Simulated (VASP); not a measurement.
Here is the system:

```yaml
crystal:
  lattice:
    - [0.00000, 2.53621, 2.53621]
    - [2.53621, 0.00000, 2.53621]
    - [2.53621, 2.53621, 0.00000]
  atoms:
    - { symbol: Hf, position: [0.00000, 0.00000, 0.00000] }
    - { symbol: O, position: [0.25000, 0.25000, 0.25000] }
    - { symbol: O, position: [0.75000, 0.75000, 0.75000] }
```

The numbers are results of PBE GGA, VASP's PBE PAW potentials (set 64) (plane waves; VASP), not measurements. Numerical set-up: 600 eV cut-off, 8×8×8 Γ-centred mesh, Gaussian smearing of 0.050 eV, potentials Hf_pv O.

Stress in GPa, positive for a compressed cell; the cube axes lie along x, y and z, and the ions stay on their sites.

| strain | σxx | σyy | σzz |
|---|---|---|---|
| none | -0.25 | -0.25 | -0.25 |
| εxx = +1.5 % | -8.43 | -1.59 | -1.59 |
| εzz = +1.0 % | -1.16 | -1.16 | -5.76 |
| εxx = +2.0 %, εzz = +2.0 % | -12.32 | -3.55 | -12.32 |
| εxx = +1.0 %, εyy = +1.0 %, εzz = +1.0 % | -7.30 | -7.30 | -7.30 |

Question: Fit C11 and C12 to these rows, and predict the stress for εxx = -2.0 %, εzz = -2.0 %.

Answer: Least squares on Δσ_i = −C11 ε_i − C12 (ε_j + ε_k) over all components shown gives C11 = 530 GPa and C12 = 83 GPa, and so σxx, σyy, σzz = 12.02, 3.08, 12.02 GPa. The run gave 14.19, 4.21, 14.19 GPa; the difference holds the non-linear terms and numerical noise.

Left out are shears, moved atoms, failed runs and, from the fit, strains over 2.5 %.

The compound is HfO2 in the fluorite structure, the high-temperature cubic form, which is unstable at 0 K; the monoclinic form is the stable one.
